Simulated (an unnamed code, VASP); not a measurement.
# KHfCl3: VASP beside the unnamed code

Wanted: the spread between two codes on one cell, functional and k mesh. The cell is generated by rule, not measured, and may not be a known phase. The cell is taken from a series of runs on this material, whose earlier steps may have relaxed, scaled, displaced or heated it; both programs get it as it stands.

Method: plane waves, with VASP 6.6.1 beside it; PBEsol, in the unnamed code.

The structure was built from a prototype and need not be the compound's stable phase.

### Step 1. The starting structure

It takes space group Pm-3m (No. 221, cubic). The conventional cell has a = 5.366 Å, b = 5.366 Å, c = 5.366 Å, α = 90.00°, β = 90.00°, γ = 90.00°. Nearest to K lie 12 Cl at 3.79 Å. Nearest to Hf lie 6 Cl at 2.68 Å. Nearest to Cl lie 2 Hf at 2.68 Å and 4 K at 3.79 Å. Farther neighbours and most contacts between anions are not listed.

### Step 2. The unnamed code: relaxation of cell and atoms, PBEsol

The unnamed code runs on its default PAW (the set named soft_2) files.

The relaxed volume is the usual yardstick between codes: in a stiff, nearly cubic crystal its relative difference is about their pressure difference at one cell divided by the bulk modulus.

input.yaml

```yaml
crystal:
  lattice:
    - [5.3658, 0.0, 0.0]
    - [0.0, 5.3658, 0.0]
    - [0.0, 0.0, 5.3658]
  atoms:
    - { symbol: K, position: [0.0, 0.0, 0.0] }
    - { symbol: Hf, position: [0.5, 0.5, 0.5] }
    - { symbol: Cl, position: [0.5, 0.5, 0.0] }
    - { symbol: Cl, position: [0.5, 0.0, 0.5] }
    - { symbol: Cl, position: [0.0, 0.5, 0.5] }
kpoints:
  mp_grid: { grid: [4, 4, 4] }
hamiltonian:
  xc: pbesol
scf:
  occupations: { method: fermi_dirac, width: 0.02 }
relax:
  f_tol: 0.01
  max_steps: 80
  cell: {}
```

Command:

```console
> dft run input.yaml --threads 4 --pin off --max-ram 9216MiB --backend cpu --events-out ev --progress --plain --runs-dir out
```

Numbers of over 12 decimals in the logs are rounded to 6 here.

What it wrote:

```text
Engine: dft, x86_64-unknown-linux-gnu
Pseudopotentials: kind: paw
Pseudopotential: K, paw, valence charge 9, recommended cutoff 420 eV (normal), K.paw
Pseudopotential: Hf, paw, valence charge 26, recommended cutoff 420 eV (normal), Hf.paw
Pseudopotential: Cl, paw, valence charge 7, recommended cutoff 420 eV (normal), Cl.paw
Functional definition: PBEsol
  exchange = pbesol_x
  correlation = pbesol_c
Crystal: 5 atoms, lattice volume = 154.491 Å³
Basis set: ecut = 420 eV, 2969 PW (Γ), exchange–correlation on 72×72×72 points (8 copies of the dense FFT grid, shifted against one another)
Bands: 34, of which v1, the nominal top of the filled ones, is band 28 counted from 1 (27 counted from 0)
Symmetry: 48 space group operations
Space group: Pm-3m (ITA 221), of the structure as read, at distance tolerance 5.4e-5 Å
k-points: 10 of 64
Non-local potential: K, projectors of the file, l = 0: 3, l = 1: 2, l = 2: 2
Non-local potential: Hf, projectors of the file, l = 0: 3, l = 1: 2, l = 2: 2, l = 3: 3
Non-local potential: Cl, projectors of the file, l = 0: 2, l = 1: 2, l = 2: 2
PAW form: soft (Blöchl's): semilocal exchange-correlation on the pseudo side does not see the compensation charge
PAW frozen core: K, regenerated for the run's functional, and the local potential with it (the file was generated under x = pbe(κ = 0.804, μ = 0.219515), c = pbe(β = 0.066725))
PAW frozen core: Hf, regenerated for the run's functional, and the local potential with it (the file was generated under x = pbe(κ = 0.804, μ = 0.219515), c = pbe(β = 0.066725))
PAW frozen core: Cl, regenerated for the run's functional, and the local potential with it (the file was generated under x = pbe(κ = 0.804, μ = 0.219515), c = pbe(β = 0.066725))
PAW one-centre angular grid: K, 110 points (default); XC on 64 Gauss nodes
PAW one-centre angular grid: Hf, 590 points (default); XC on 64 Gauss nodes
PAW one-centre angular grid: Cl, 110 points (default); XC on 64 Gauss nodes
Initial density: superposition of atomic densities (neutral atoms: chi_scale 0, normalization atom), corrected by the library's trained network
Initial wavefunctions: pseudopotential atomic-orbital guess
Functional: x = pbesol(κ = 0.804, μ = 0.123457), c = pbesol(β = 0.046)
SCF iter   1: F=—  HF=-20302.524005 eV  |F-HF|=—  |Δ(HF+E_count)|=         —  Δρ=6.62e-3  dr2=1.30e-1  ethr=1.77e-3  ⟨swp⟩=7.4  Hψ=1394  notcnv=0
preconditioner: auto → LDOS  [insulator: Δε(μ)=0.202 eV  Ē_g=12.441 eV  σ=0.020 eV  W_gap=0.65  n_scr=26 (ndim 8)  ℏωp=20.3 eV  f_vac=0.167  D(μ)=3.41/eV (n_scr^D=18)  ε∞_Penn≈3.7  β→1.0]
SCF iter   2: F=—  HF=-20302.487792 eV  |F-HF|=—  |Δ(HF+E_count)|=   3.62e-2  Δρ=2.61e-3  dr2=1.12e-2  ethr=2.32e-4  ⟨swp⟩=2.9  Hψ=587  notcnv=0  defer=6
SCF iter   3: F=—  HF=-20302.487412 eV  |F-HF|=—  |Δ(HF+E_count)|=   3.80e-4  Δρ=1.04e-3  dr2=2.43e-3  ethr=1.99e-5  ⟨swp⟩=2.9  Hψ=646  notcnv=0  defer=6
SCF iter   4: F=—  HF=-20302.487291 eV  |F-HF|=—  |Δ(HF+E_count)|=   1.22e-4  Δρ=3.04e-4  dr2=3.20e-4  ethr=4.33e-6  ⟨swp⟩=2.2  Hψ=592  notcnv=0  defer=6
SCF iter   5: F=—  HF=-20302.487148 eV  |F-HF|=—  |Δ(HF+E_count)|=   1.42e-4  Δρ=2.61e-4  dr2=1.67e-4  ethr=5.71e-7  ⟨swp⟩=2.2  Hψ=582  notcnv=0  defer=6
SCF iter   6: F=—  HF=-20302.487047 eV  |F-HF|=—  |Δ(HF+E_count)|=   1.02e-4  Δρ=4.71e-5  dr2=6.84e-6  ethr=2.98e-7  ⟨swp⟩=2.0  Hψ=593  notcnv=0  defer=6
SCF iter   7: F=—  HF=-20302.486990 eV  |F-HF|=—  |Δ(HF+E_count)|=   5.62e-5  Δρ=1.43e-5  dr2=5.41e-7  ethr=1.22e-8  ⟨swp⟩=2.0  Hψ=539  notcnv=0  defer=6
SCF iter   8: F=-20302.486991 eV  HF=-20302.486991 eV  |F-HF|=3.04e-9  |Δ(HF+E_count)|=   2.25e-7  Δρ=3.65e-6  dr2=2.99e-8  ethr=1.79e-10  ⟨swp⟩=4.4  Hψ=1174  notcnv=0
SCF 1 converged in 8 iterations: F = -20302.486991 eV  dr2 = 2.99e-8
  greatest PAW one-centre occupation: 0.998 electrons in one spin orbital (limit 2), on the Hf atom at site 1 (counted from 0), in its partial waves of l = 3
relax step   1: F+E_penalty+E_count = -20302.48699058 eV  Δ(F+E_penalty+E_count) = +0.000e0 eV  max|allowed force component| = 5.995e-29 eV/Å  Δτ_max = 0.0000 Å  P = -6.321 GPa  Ω = 154.491 Å³  (8 SCF iters, dr2 threshold 1.00e-7 eV, accepted)
[...]
relax step   3: F+E_penalty+E_count = -20303.21888548 eV  Δ(F+E_penalty+E_count) = -3.981e-2 eV  max|allowed force component| = 1.649e-29 eV/Å  Δτ_max = 0.0000 Å  P = +3.224 GPa  Ω = 116.769 Å³  energy of the carried Pulay correction = +1.373e-3 eV  (7 SCF iters, dr2 threshold 5.00e-7 eV, accepted)
[...]
relax step   4: F+E_penalty+E_count = -20303.27945531 eV  Δ(F+E_penalty+E_count) = -6.057e-2 eV  max|allowed force component| = 1.294e-29 eV/Å  Δτ_max = 0.0000 Å  P = -0.433 GPa  Ω = 124.426 Å³  energy of the carried Pulay correction = +1.064e-3 eV  (8 SCF iters, dr2 threshold 5.00e-7 eV, accepted)
[...]
relax step   5: F+E_penalty+E_count = -20303.28099191 eV  Δ(F+E_penalty+E_count) = -1.537e-3 eV  max|allowed force component| = 2.138e-29 eV/Å  Δτ_max = 0.0000 Å  P = -0.023 GPa  Ω = 123.385 Å³  energy of the carried Pulay correction = +1.105e-3 eV  (6 SCF iters, dr2 threshold 4.69e-7 eV, accepted)
[...]
relax step   6: F+E_penalty+E_count = -20303.27987764 eV  Δ(F+E_penalty+E_count) = +1.114e-3 eV  max|allowed force component| = 2.026e-29 eV/Å  Δτ_max = 0.0000 Å  P = -0.022 GPa  Ω = 123.385 Å³  stress off target by 2.22e-2 GPa  SCF on the basis re-selected at this cell (its energy is not comparable with the rows above)  (7 SCF iters)
basis re-selected at this cell: Δ(F+E_penalty+E_count) = +1.114e-3 eV, ΔP = +0.000 GPa vs the last step (what re-selecting the basis moved, of the pressure what is left beyond the Pulay correction that the steps carried, after the strain that the cell walked since its last selection, with what the two solves' SCF thresholds leave and, on support functions, any second-order correction that the steps lacked; it is no m [...]
SCF converged after 7 iterations
Free energy (F): -20303.279878 eV
Harris-Foulkes:  -20303.279878 eV  (|F-HF|=7.28e-12)
Internal energy: -20303.275893 eV  (E = F + TS)
E sigma→0 (E₀):  -20303.277886 eV
Entropy (-TS):   -0.003984 eV (-0.797 meV/atom)
Fermi energy:    9.805331 eV
--- Per-component energies (eV) ---
  E_band       = -357.818040
  E_kinetic    = 1166.071572
  E_local      = -9246.273881  (includes V_loc(G=0)·N_el)
  E_nonlocal   = -1139.272097
  E_hartree    = 4126.925031
  E_xc         = -749.398742
  E_vxc        = -794.622797  (∫ρ·V_xc dr)
  E_paw        = -9493.078491  (= ΣΔE_a)
  E_vpaw       = 1402.428849  (= ΣTr[D̂ρ^β])
  E_aug_tail   = 0.000273  (compensation charges beyond the density's cutoff)
  E_ewald      = -4969.843833
  E_core_change = 1.594273  (= ΣΔE_core)
  E_smearing   = -0.003984  (= −TS)
  E_closure    = -0.000000  (closes the sum)
  Σ components = -20303.279878   (vs F -20303.279878, Δ=0.00e0)
--- Forces (eV/Å), atoms counted from 1 ---
  atom   1  K      0.00000000    -0.00000000     0.00000000
  atom   2  Hf    -0.00000000     0.00000000     0.00000000
  atom   3  Cl    -0.00000000    -0.00000000     0.00000000
  atom   4  Cl     0.00000000    -0.00000000    -0.00000000
  atom   5  Cl     0.00000000     0.00000000    -0.00000000
  max |Σ_I F_I| component: 2.49e-29 eV/Å
--- Stress (GPa, compression-positive) ---
       -0.022250      -0.000000      -0.000000
       -0.000000      -0.022250       0.000000
       -0.000000       0.000000      -0.022250
  P = ⅓ Tr σ = -0.0222 GPa (-0.222 kbar)
--- Relaxed structure (5 steps of the walk, 5 accepted, 1 SCFs on fresh bases) ---
  F+E_penalty+E_count = -20303.27987764 eV   max|allowed force component| = 2.026e-29 eV/Å   (the final SCF, on the basis selected at the relaxed cell)
  cell:  # Å, volume = 123.3848 Å³
    - [4.978371, 0, 0]
    - [0, 4.978371, 0]
    - [0, 0, 4.978371]
  atoms:
    - { symbol: K, position: [0, 0, 0] }
    - { symbol: Hf, position: [0.5, 0.5, 0.5] }
    - { symbol: Cl, position: [0.5, 0.5, 0] }
    - { symbol: Cl, position: [0.5, 0, 0.5] }
    - { symbol: Cl, position: [0, 0.5, 0.5] }
```

Run time: 5 s. Hardware: 4 threads of Intel Xeon 6975P-C (Granite Rapids), shared host; peak memory 0.54 GiB.

The column dr2 measures how far the density is from self-consistency, as an energy; F and HF (Harris–Foulkes) agree once it is small.

(Continued in part 2 of 2.)

[Lines on the potential files, build, host, timing and source positions are cut from VASP's logs without a mark.]

[Logs are printed without paths, hosts, clocks, repeated set-up lines and the standing remarks that a program may print on its own settings, such as how far it seeks lower states.]

[Hosts, paths, dates, database ids (printed as entryN), source tags and the programs' standing remarks are cut or masked in the printed files.]

[VASP runs that did not converge can be left out without a line of their own.]
